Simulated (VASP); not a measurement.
# CuAs in VASP: further runs, part 2 of 4

VASP 6.6.1. The steps go on from the part before.

**3. Single point, PBEsol (18.87 Å³/atom)**

This run uses another cell than the first one, of 18.87 Å³/atom.

Contents of INCAR:

```
PREC = Accurate
ENCUT = 520
EDIFF = 1E-6
ISMEAR = 0
SIGMA = 0.05
LREAL = F
LASPH = T
NELM = 100
ALGO = Normal
ISIF = 2
LWAVE = F
LCHARG = T
GGA = PS
LELF = T
LVHAR = T
NBANDS = 15
```

Contents of KPOINTS:

```
Automatic mesh
0
Gamma
  12 12 12
```

Contents of POSCAR:

```
CuAs
1.0
    0.0000000000      2.6622772962      2.6622772962
    2.6622772962      0.0000000000      2.6622772962
    2.6622772962      2.6622772962      0.0000000000
Cu As
1 1
Direct
    0.0000000000      0.0000000000      0.0000000000
    0.2500000000      0.2500000000      0.2500000000
```

Potentials or basis: VASP PAW PBE potentials, release 64 (Cu, As).

Run with:

```console
cat potpaw_PBE.64/Cu/POTCAR potpaw_PBE.64/As/POTCAR > POTCAR
mpirun -np 1 vasp_std > vasp.out
```

OUTCAR:

```text
PREC = Accurate
   ENCUT = 520
   EDIFF = 1E-6
   ISMEAR = 0
   LREAL = F
   LASPH = T
   NELM = 100
   ISIF = 2
   GGA = PS

 ion  position               nearest neighbor table
   1  0.000  0.000  0.000-   2 2.31   2 2.31   2 2.31   2 2.31
   2  0.250  0.250  0.250-   1 2.31   1 2.31   1 2.31   1 2.31

  LATTYP: Found a face centered cubic cell.
 ALAT       =     5.3245545924

  Lattice vectors:

 A1 = (   0.0000000000,   2.6622772962,   2.6622772962)
 A2 = (   2.6622772962,   0.0000000000,   2.6622772962)
 A3 = (   2.6622772962,   2.6622772962,   0.0000000000)

Analysis of symmetry for initial positions (statically):
=====================================================================
 Subroutine PRICEL returns:
 Original cell was already a primitive cell.

 Routine SETGRP: Setting up the symmetry group for a
 face centered cubic supercell.

 Subroutine GETGRP returns: Found 24 space group operations
 (whereof 24 operations were pure point group operations)
 out of a pool of 48 trial point group operations.

The static configuration has the point symmetry T_d .

Analysis of symmetry for dynamics (positions and initial velocities):
=====================================================================
 Subroutine PRICEL returns:
 Original cell was already a primitive cell.

 Routine SETGRP: Setting up the symmetry group for a
 face centered cubic supercell.

 Subroutine GETGRP returns: Found 24 space group operations
 (whereof 24 operations were pure point group operations)
 out of a pool of 48 trial point group operations.

The dynamic configuration has the point symmetry T_d .

 Subroutine INISYM returns: Found 24 space group operations
 (whereof 24 operations are pure point group operations),
 and found     1 'primitive' translations

----------------------------------------------------------------------------------------

                                     Primitive cell

  volume of cell :      37.7390

  direct lattice vectors                    reciprocal lattice vectors
     0.000000000  2.662277296  2.662277296    -0.187809136  0.187809136  0.187809136
     2.662277296  0.000000000  2.662277296     0.187809136 -0.187809136  0.187809136
     2.662277296  2.662277296  0.000000000     0.187809136  0.187809136 -0.187809136

  length of vectors
     3.765028659  3.765028659  3.765028659     0.325294966  0.325294966  0.325294966

  position of ions in fractional coordinates (direct lattice)
     0.000000000  0.000000000  0.000000000
     0.250000000  0.250000000  0.250000000

  ion indices of the primitive-cell ions
   primitive index   ion index
                 1           1
                 2           2

----------------------------------------------------------------------------------------

 KPOINTS: Automatic mesh

Automatic generation of k-mesh.
 Grid dimensions read from file:
 generate k-points for:   12   12   12

 Generating k-lattice:

  Cartesian coordinates                     Fractional coordinates (reciprocal lattice)
    -0.015650761  0.015650761  0.015650761     0.083333333  0.000000000  0.000000000
     0.015650761 -0.015650761  0.015650761     0.000000000  0.083333333  0.000000000
     0.015650761  0.015650761 -0.015650761     0.000000000  0.000000000  0.083333333

  Length of vectors
     0.027107914  0.027107914  0.027107914

  Shift w.r.t. Gamma in fractional coordinates (k-lattice)
     0.000000000  0.000000000  0.000000000

 Subroutine IBZKPT returns following result:
 ===========================================

 Found     72 irreducible k-points:

 Following reciprocal coordinates:
            Coordinates               Weight
  0.000000  0.000000  0.000000      1.000000
  0.083333  0.000000  0.000000      8.000000
  0.166667  0.000000  0.000000      8.000000
  0.250000  0.000000  0.000000      8.000000
  0.333333  0.000000  0.000000      8.000000
  0.416667  0.000000  0.000000      8.000000
[... 16 lines left out ...]
  0.500000  0.166667  0.000000     24.000000
 -0.416667  0.166667  0.000000     24.000000
 [... further k-points ...]
   k-points           NKPTS =     72   k-points in BZ     NKDIM =     72   number of bands    NBANDS=     15
   number of dos      NEDOS =    301   number of ions     NIONS =      2
   total plane-waves  NPLWV =  21952
   dimension x,y,z NGX =    28 NGY =   28 NGZ =   28
   dimension x,y,z NGXF=    56 NGYF=   56 NGZF=   56
   ions per type =               1   1
   NGX,Y,Z   is equivalent  to a cutoff of  12.36, 12.36, 12.36 a.u.
   NGXF,Y,Z  is equivalent  to a cutoff of  24.73, 24.73, 24.73 a.u.
 SYSTEM =  unknown system
   PREC   = accura    normal or accurate (medium, high low for compatibility)
   ISTART =      0    job   : 0-new  1-cont  2-samecut
   ICHARG =      2    charge: 1-file 2-atom 10-const
   ISPIN  =      1    spin polarized calculation?
   LNONCOLLINEAR =      F non collinear calculations
   LSORBIT =      F    spin-orbit coupling
   LASPH  =      T    aspherical Exc in radial PAW
   ENCUT  =  520.0 eV  38.22 Ry    6.18 a.u.   7.00  7.00  7.00*2*pi/ulx,y,z
   NELM   =    100;   NELMIN=  2; NELMDL= -5     # of ELM steps
   EDIFF  = 0.1E-05   stopping-criterion for ELM
   LREAL  =      F    real-space projection
   EDIFFG = 0.1E-04   stopping-criterion for IOM
   NSW    =      0    number of steps for IOM
   IBRION =     -1    ionic relax: 0-MD 1-quasi-New 2-CG
   NFREE  =      0    steps in history (QN), initial steepest desc. (CG)
   ISIF   =      2    stress and relaxation
   ISYM   =      2    0-nonsym 1-usesym 2-fastsym
   POTIM  = 0.5000    time-step for ionic-motion
   TEBEG  =    0.0;   TEEND  =   0.0 temperature during run
   PSTRESS=    0.0 pullay stress
   NELECT =      16.0000    total number of electrons
   NUPDOWN=      -1.0000    fix difference up-down
   EMIN   =  10.00;   EMAX   =-10.00  energy-range for DOS
   EFERMI =   0.00;   METHOD = LEGACY
   ISMEAR =     0;   SIGMA  =   0.05  broadening in eV -4-tet -1-fermi 0-gaus
   EFERMI_NEDOS =   21; number of points for ismear=-14 and -15
   IALGO  =     38    algorithm
   IMIX   =      4    mixing-type and parameters
     AMIX     =   0.40;   BMIX     =  1.00
     AMIX_MAG =   1.60;   BMIX_MAG =  1.00
  volume/ion in A,a.u.               =      18.87       127.34
  Fermi-wavevector in a.u.,A,eV,Ry     =   1.229848  2.324076 20.579176  1.512527
  Thomas-Fermi vector in A             =   2.364720
   LORBIT       =      0    0 simple, 1 ext, 2 COOP (PROOUT), +10 PAW based schemes
   GGA     = PS    functional components
   LHFCALC =     F    Hartree Fock is set to
   AEXX    =    0.0000 exact exchange contribution
   IVDW    =     0    specifies the selected vdW correction
   LEPSILON=     F    determine dielectric tensor
   LRPA    =     F    only Hartree local field effects (RPA)
 non-spin polarized calculation
 Gauss-broadening in eV      SIGMA  =   0.05
  energy-cutoff  :      520.00
  volume of cell :       37.74
 maximum number of plane-waves:      1036
   NGX = 13   NGY = 13   NGZ = 13

 number of electron      16.0000008 magnetization

 Free energy of the ion-electron system (eV)
  ---------------------------------------------------
  ext. energy  EPLUGINS =         0.00000000
  ---------------------------------------------------
  free energy    TOTEN  =        -8.72476306 eV

  energy without entropy =       -8.72376313  energy(sigma->0) =       -8.72426310

 E-fermi :   4.1584     XC(G=0): -10.3801

 val. band max:        4.1121707108   @ k =   0.5000   0.1667   0.0833
 cond. band min:       4.1843904223   @ k =   0.3333   0.2500   0.0000
 fundamental gap:      0.0722197115
 Fermi energy:         4.1584333717

 k-point     1 :       0.0000    0.0000    0.0000
  band No.  band energies     occupation
      1      -8.2168      2.00000
      2      -0.0392      2.00000
      3      -0.0392      2.00000
      4      -0.0392      2.00000
      5       0.9096      2.00000
      6       0.9096      2.00000
      7       6.8466      0.00000
      8       6.8466      0.00000
      9       6.8466      0.00000
     10       8.7137      0.00000
     11      11.0998      0.00000
     12      11.0998      0.00000
     13      11.0998      0.00000
     14      15.8241      0.00000
     15      17.2494      0.00000
[... 397 lines left out ...]
 k-point    24 :      -0.4167    0.1667    0.0000
  band No.  band energies     occupation
      1      -6.5398      2.00000
      2      -0.7714      2.00000
      3       0.0356      2.00000
      4       0.2172      2.00000
      5       0.9239      2.00000
      6       0.9288      2.00000
      7       1.2380      2.00000
      8       3.6999      2.00000
      9       4.8883      0.00000
     10       9.8257      0.00000
     11      11.5292      0.00000
     12      12.7116      0.00000
     13      15.2177      0.00000
     14      16.9671      0.00000
     15      17.6199      0.00000

 [... further k-points ...]
[... 5 lines left out ...]
  --------------------------------------------------------------------------------------
  -------------------------------------------------------------------------------------
  Total        0.4975508      0.4975508      0.4975508     -0.0000000     -0.0000000      0.0000000
  in kB       21.1231220     21.1231220     21.1231220     -0.0000000     -0.0000000      0.0000000
  external PRESSURE =      21.1231220 kB  Pullay stress =       0.0000000 kB

 VOLUME and BASIS-vectors are now :
 -----------------------------------------------------------------------------
  energy-cutoff  :      520.00
  volume of cell :       37.74
      direct lattice vectors                 reciprocal lattice vectors
     0.000000000  2.662277296  2.662277296    -0.187809136  0.187809136  0.187809136
     2.662277296  0.000000000  2.662277296     0.187809136 -0.187809136  0.187809136
     2.662277296  2.662277296  0.000000000     0.187809136  0.187809136 -0.187809136

 POSITION                                       TOTAL-FORCE (eV/Angst)
 -----------------------------------------------------------------------------------
      0.00000      0.00000      0.00000         0.000000     -0.000000     -0.000000
      1.33114      1.33114      1.33114        -0.000000      0.000000      0.000000
 -----------------------------------------------------------------------------------
    total drift:                                0.000002      0.000002      0.000002

  FREE ENERGIE OF THE ION-ELECTRON SYSTEM (eV)
  ---------------------------------------------------
  free  energy   TOTEN  =        -8.7247630639 eV

  energy  without entropy=       -8.7237631344  energy(sigma->0) =       -8.72426310
```

stdout:

```text
POSCAR found type information on POSCAR CuAs
 POSCAR found :  2 types and       2 ions
 scaLAPACK will be used
 -----------------------------------------------------------------------------
|                                                                             |
|                                                                             |
|     You enforced a specific xc type in the INCAR file but a different       |
|     I HOPE YOU KNOW WHAT YOU ARE DOING!                                     |
|                                                                             |
 -----------------------------------------------------------------------------

 LDA part: xc-table for (Slater+PW92), standard interpolation
 POSCAR, INCAR and KPOINTS ok, starting setup
 FFT: planning ... GRIDC
 FFT: planning ... GRID_SOFT
 FFT: planning ... GRID
 WAVECAR not read
 entering main loop
```

Run time: 41 s. Hardware: 1 thread of Intel Xeon Platinum 8259CL at 2.50GHz (Skylake/Cascade Lake), shared host; peak memory 0.18 GiB.

Results:

```yaml
Free_energy: -8.7248 eV
Pressure: 2.1 GPa
Band_gap_on_the_k_mesh: zero (bands 8 and 9 overlap by 4.02 eV)
```

Caveat: the PAW data sets were made with another functional, which shifts forces and pressure a little.

(Part 2 of 4 ends here.)
